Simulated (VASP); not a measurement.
# Si (Fd-3m) in VASP: a series of runs

The runs below take Si through single point, with HSE06.

Everything below comes from runs of VASP 6.6.1. Logs are shortened: lines on timing, memory, paths and dates and some standing lists are left out, and cuts for length are marked.

## Step 1: The cell of the first run

Symmetry: Fd-3m, No. 227, cubic system. Conventional cell: a = 5.397 Å, b = 5.397 Å, c = 5.397 Å, α = 90.00°, β = 90.00°, γ = 90.00°. Si (site symmetry -43m) has 4 Si at 2.34 Å within 3.1 Å.

## Step 2: Single point, HSE06

The input, POSCAR:

```
Si
1.0
    0.0000000000      2.6984769116      2.6984769116
    2.6984769116      0.0000000000      2.6984769116
    2.6984769116      2.6984769116      0.0000000000
Si
2
Direct
    0.5000000000      0.5000000000      0.5000000000
    0.7500000000      0.7500000000      0.7500000000
```

The input, INCAR.step1:

```
PREC = Accurate
ENCUT = 520
EDIFF = 1E-5
ISMEAR = -1
SIGMA = 0.02
LREAL = F
LASPH = T
NELM = 60
ALGO = Normal
ISIF = 2
LWAVE = T
LCHARG = F
NBANDS = 11
GGA = PE
LUSENCCL = F
```

The input, INCAR.step2:

```
PREC = Accurate
ENCUT = 520
EDIFF = 1E-7
ISMEAR = -1
SIGMA = 0.02
LREAL = F
LASPH = T
NELM = 60
ALGO = Normal
ISIF = 2
LWAVE = F
LCHARG = F
GGA = PE
LHFCALC = T
HFSCREEN = 0.2079
PRECFOCK = Normal
NBANDS = 11
ISTART = 1
LUSENCCL = F
```

The input, KPOINTS:

```
Automatic mesh
0
Gamma
  6 6 6
```

Potentials or basis: VASP PAW PBE potentials, release 64 (Si).

The run is started by

```bash
$ cat potpaw_PBE.64/Si/POTCAR > POTCAR
$ cp INCAR.step1 INCAR
$ mpirun -np 1 vasp_std > vasp.out
$ cp INCAR.step2 INCAR
$ mpirun -np 1 vasp_std > vasp.out
```

OUTCAR:

```text
PREC = Accurate
   ENCUT = 520
   EDIFF = 1E-7
   ISMEAR = -1
   LREAL = F
   LASPH = T
   NELM = 60
   ISIF = 2
   GGA = PE
   LHFCALC = T
   HFSCREEN = 0.2079
   PRECFOCK = Normal
   ISTART = 1

 ion  position               nearest neighbor table
   1  0.500  0.500  0.500-   2 2.34   2 2.34   2 2.34   2 2.34
   2  0.750  0.750  0.750-   1 2.34   1 2.34   1 2.34   1 2.34

  LATTYP: Found a face centered cubic cell.
 ALAT       =     5.3969538232

  Lattice vectors:

 A1 = (   0.0000000000,   2.6984769116,   2.6984769116)
 A2 = (   2.6984769116,   0.0000000000,   2.6984769116)
 A3 = (   2.6984769116,   2.6984769116,   0.0000000000)

Analysis of symmetry for initial positions (statically):
=====================================================================
 Subroutine PRICEL returns:
 Original cell was already a primitive cell.

 Routine SETGRP: Setting up the symmetry group for a
 face centered cubic supercell.

 Subroutine GETGRP returns: Found 48 space group operations
 (whereof 24 operations were pure point group operations)
 out of a pool of 48 trial point group operations.

The static configuration has the point symmetry T_d .
 The point group associated with its full space group is O_h .

Analysis of symmetry for dynamics (positions and initial velocities):
=====================================================================
 Subroutine PRICEL returns:
 Original cell was already a primitive cell.

 Routine SETGRP: Setting up the symmetry group for a
 face centered cubic supercell.

 Subroutine GETGRP returns: Found 48 space group operations
 (whereof 24 operations were pure point group operations)
 out of a pool of 48 trial point group operations.

The dynamic configuration has the point symmetry T_d .
 The point group associated with its full space group is O_h .

 Subroutine INISYM returns: Found 48 space group operations
 (whereof 24 operations are pure point group operations),
 and found     1 'primitive' translations

----------------------------------------------------------------------------------------

                                     Primitive cell

  volume of cell :      39.2994

  direct lattice vectors                    reciprocal lattice vectors
     0.000000000  2.698476912  2.698476912    -0.185289708  0.185289708  0.185289708
     2.698476912  0.000000000  2.698476912     0.185289708 -0.185289708  0.185289708
     2.698476912  2.698476912  0.000000000     0.185289708  0.185289708 -0.185289708

  length of vectors
     3.816222646  3.816222646  3.816222646     0.320931189  0.320931189  0.320931189

  position of ions in fractional coordinates (direct lattice)
     0.500000000  0.500000000  0.500000000
     0.750000000  0.750000000  0.750000000

  ion indices of the primitive-cell ions
   primitive index   ion index
                 1           1
                 2           2

----------------------------------------------------------------------------------------

 KPOINTS: Automatic mesh

Automatic generation of k-mesh.
 Grid dimensions read from file:
 generate k-points for:    6    6    6

 Generating k-lattice:

  Cartesian coordinates                     Fractional coordinates (reciprocal lattice)
    -0.030881618  0.030881618  0.030881618     0.166666667  0.000000000  0.000000000
     0.030881618 -0.030881618  0.030881618     0.000000000  0.166666667  0.000000000
     0.030881618  0.030881618 -0.030881618     0.000000000  0.000000000  0.166666667

  Length of vectors
     0.053488532  0.053488532  0.053488532

  Shift w.r.t. Gamma in fractional coordinates (k-lattice)
     0.000000000  0.000000000  0.000000000

 Subroutine IBZKPT returns following result:
 ===========================================

 Found     16 irreducible k-points:

 Following reciprocal coordinates:
            Coordinates               Weight
  0.000000  0.000000  0.000000      1.000000
  0.166667  0.000000  0.000000      8.000000
  0.333333  0.000000  0.000000      8.000000
  0.500000  0.000000  0.000000      4.000000
  0.166667  0.166667  0.000000      6.000000
  0.333333  0.166667  0.000000     24.000000
[... 8 lines left out ...]
 -0.333333  0.333333  0.166667     24.000000
 -0.333333  0.500000  0.166667     12.000000
   k-points           NKPTS =     16   k-points in BZ     NKDIM =    216   number of bands    NBANDS=     11
   number of dos      NEDOS =    301   number of ions     NIONS =      2
   total plane-waves  NPLWV =  21952
   dimension x,y,z NGX =    28 NGY =   28 NGZ =   28
   dimension x,y,z NGXF=    56 NGYF=   56 NGZF=   56
   ions per type =               2
   NGX,Y,Z   is equivalent  to a cutoff of  12.20, 12.20, 12.20 a.u.
   NGXF,Y,Z  is equivalent  to a cutoff of  24.40, 24.40, 24.40 a.u.
 SYSTEM =  unknown system
   PREC   = accura    normal or accurate (medium, high low for compatibility)
   ISTART =      1    job   : 0-new  1-cont  2-samecut
   ICHARG =      0    charge: 1-file 2-atom 10-const
   ISPIN  =      1    spin polarized calculation?
   LNONCOLLINEAR =      F non collinear calculations
   LSORBIT =      F    spin-orbit coupling
   LASPH  =      T    aspherical Exc in radial PAW
   ENCUT  =  520.0 eV  38.22 Ry    6.18 a.u.   7.10  7.10  7.10*2*pi/ulx,y,z
   NELM   =     60;   NELMIN=  2; NELMDL=  0     # of ELM steps
   EDIFF  = 0.1E-06   stopping-criterion for ELM
   LREAL  =      F    real-space projection
   EDIFFG = 0.1E-05   stopping-criterion for IOM
   NSW    =      0    number of steps for IOM
   IBRION =     -1    ionic relax: 0-MD 1-quasi-New 2-CG
   NFREE  =      0    steps in history (QN), initial steepest desc. (CG)
   ISIF   =      2    stress and relaxation
   ISYM   =      3    0-nonsym 1-usesym 2-fastsym
   POTIM  = 0.5000    time-step for ionic-motion
   TEBEG  =    0.0;   TEEND  =   0.0 temperature during run
   PSTRESS=    0.0 pullay stress
   NELECT =       8.0000    total number of electrons
   NUPDOWN=      -1.0000    fix difference up-down
   EMIN   =  10.00;   EMAX   =-10.00  energy-range for DOS
   EFERMI =   0.00;   METHOD = LEGACY
   ISMEAR =    -1;   SIGMA  =   0.02  broadening in eV -4-tet -1-fermi 0-gaus
   EFERMI_NEDOS =   21; number of points for ismear=-14 and -15
   IALGO  =     38    algorithm
   IMIX   =      1    mixing-type and parameters
     AMIX     =   0.40;   BMIX     =  1.00
     AMIX_MAG =   1.60;   BMIX_MAG =  1.00
  volume/ion in A,a.u.               =      19.65       132.60
  Fermi-wavevector in a.u.,A,eV,Ry     =   0.963037  1.819875 12.618580  0.927439
  Thomas-Fermi vector in A             =   2.092547
   LORBIT       =      0    0 simple, 1 ext, 2 COOP (PROOUT), +10 PAW based schemes
   GGA     = PE    functional components
   LHFCALC =     T    Hartree Fock is set to
   PRECFOCK=normal    Normal, Fast or Accurate (Low or Medium for compatibility)
   ENCUT4O =  -1.0   cutoff for four orbital integrals eV
   NKREDX  =     1    reduce k-point grid by
   NKREDY  =     1    reduce k-point grid by
   NKREDZ  =     1    reduce k-point grid by
   AEXX    =    0.2500 exact exchange contribution
   HFSCREEN=    0.2079 screening length (either q_TF or 0.3 A-1)
   HFSCREENC=   0.2079 screening length for correlation (either q_TF or 0.3 A-1)
   ENCUTFOCK=  -1.0 apply spherical cutoff to Coloumb kernel
   IVDW    =     0    specifies the selected vdW correction
   LEPSILON=     F    determine dielectric tensor
   LRPA    =     F    only Hartree local field effects (RPA)
 non-spin polarized calculation
  energy-cutoff  :      520.00
  volume of cell :       39.30
 maximum number of plane-waves:      1067
  NGX = 24; NGY = 24; NGZ = 24

 number of electron       8.0000001 magnetization

 Free energy of the ion-electron system (eV)
  ---------------------------------------------------
  ext. energy  EPLUGINS =         0.00000000
  ---------------------------------------------------
  free energy    TOTEN  =       -12.52749704 eV

  energy without entropy =      -12.52749704  energy(sigma->0) =      -12.52749704

 E-fermi :   6.1538     XC(G=0):  -7.9046

 val. band max:        5.6655358877   @ k =   0.0000   0.0000   0.0000
 cond. band min:       6.9201462486   @ k =   0.5000   0.5000   0.0000
 fundamental gap:      1.2546103608
 Fermi energy:         6.1538037926

 k-point     1 :       0.0000    0.0000    0.0000
  band No.  band energies     occupation
      1      -7.7623      2.00000
      2       5.6655      2.00000
      3       5.6655      2.00000
      4       5.6655      2.00000
      5       9.0016      0.00000
      6       9.0016      0.00000
      7       9.0016      0.00000
      8      10.2246      0.00000
      9      14.4664      0.00000
     10      14.4664      0.00000
     11      14.5454      0.00000

 k-point     2 :       0.1667    0.0000    0.0000
  band No.  band energies     occupation
      1      -7.3555      2.00000
      2       3.0913      2.00000
      3       5.1838      2.00000
      4       5.1838      2.00000
      5       8.8399      0.00000
      6       9.7001      0.00000
      7       9.7001      0.00000
      8      12.3053      0.00000
      9      13.7521      0.00000
     10      13.7521      0.00000
     11      15.7715      0.00000

 k-point     3 :       0.3333    0.0000    0.0000
  band No.  band energies     occupation
      1      -6.2072      2.00000
      2      -0.2668      2.00000
      3       4.5647      2.00000
      4       4.5647      2.00000
      5       8.2228      0.00000
      6       9.9949      0.00000
      7       9.9949      0.00000
      8      14.5891      0.00000
      9      14.7597      0.00000
     10      14.7597      0.00000
     11      16.0049      0.00000
[... 155 lines left out ...]
 k-point    15 :      -0.3333    0.3333    0.1667
  band No.  band energies     occupation
      1      -4.0486      2.00000
      2      -1.9668      2.00000
      3       1.2189      2.00000
      4       2.6142      2.00000
      5       9.7405      0.00000
      6      10.0852      0.00000
      7      12.7602      0.00000
      8      13.3309      0.00000
      9      14.4420      0.00000
     10      18.1872      0.00000
     11      19.0892      0.00000

 k-point    16 :      -0.3333    0.5000    0.1667
  band No.  band energies     occupation
      1      -2.9264      2.00000
      2      -2.9264      2.00000
      3       1.6190      2.00000
      4       1.6190      2.00000
      5       9.1251      0.00000
      6       9.1251      0.00000
      7      13.5601      0.00000
      8      13.5601      0.00000
      9      17.6865      0.00000
     10      17.6865      0.00000
     11      20.1558      0.00000

------------------------ aborting loop because EDIFF is reached ----------------------------------------

  FORCE on cell =-STRESS in cart. coord.  units (eV):
  Direction    XX          YY          ZZ          XY          YZ          ZX
  --------------------------------------------------------------------------------------
  -------------------------------------------------------------------------------------
  Total        0.5288935      0.5288935      0.5288935     -0.0000000     -0.0000000     -0.0000000
  in kB       21.5621816     21.5621816     21.5621816     -0.0000000     -0.0000000     -0.0000000
  external PRESSURE =      21.5621816 kB  Pullay stress =       0.0000000 kB

 VOLUME and BASIS-vectors are now :
 -----------------------------------------------------------------------------
  energy-cutoff  :      520.00
  volume of cell :       39.30
      direct lattice vectors                 reciprocal lattice vectors
     0.000000000  2.698476912  2.698476912    -0.185289708  0.185289708  0.185289708
     2.698476912  0.000000000  2.698476912     0.185289708 -0.185289708  0.185289708
     2.698476912  2.698476912  0.000000000     0.185289708  0.185289708 -0.185289708

 POSITION                                       TOTAL-FORCE (eV/Angst)
 -----------------------------------------------------------------------------------
      2.69848      2.69848      2.69848        -0.000000      0.000000     -0.000000
      4.04772      4.04772      4.04772         0.000000     -0.000000      0.000000
 -----------------------------------------------------------------------------------
    total drift:                               -0.000001     -0.000001     -0.000001

  FREE ENERGIE OF THE ION-ELECTRON SYSTEM (eV)
  ---------------------------------------------------
  free  energy   TOTEN  =       -12.5274970357 eV

  energy  without entropy=      -12.5274970357  energy(sigma->0) =      -12.52749704
```

It took 20 min on 1 × NVIDIA H100 80GB with 1 thread of AMD EPYC 7R13 (Zen 3), shared host; peak memory 1.2 GiB.

Results:

```yaml
Free_energy: -12.5275 eV
Pressure: 2.2 GPa
Band_gap_on_the_k_mesh: 1.25 eV (least direct gap 3.34 eV)
```

Caveat: the PAW data sets were made with another functional, which shifts forces and pressure a little. A k mesh can miss the band edges.

[end of part 1 of 2]
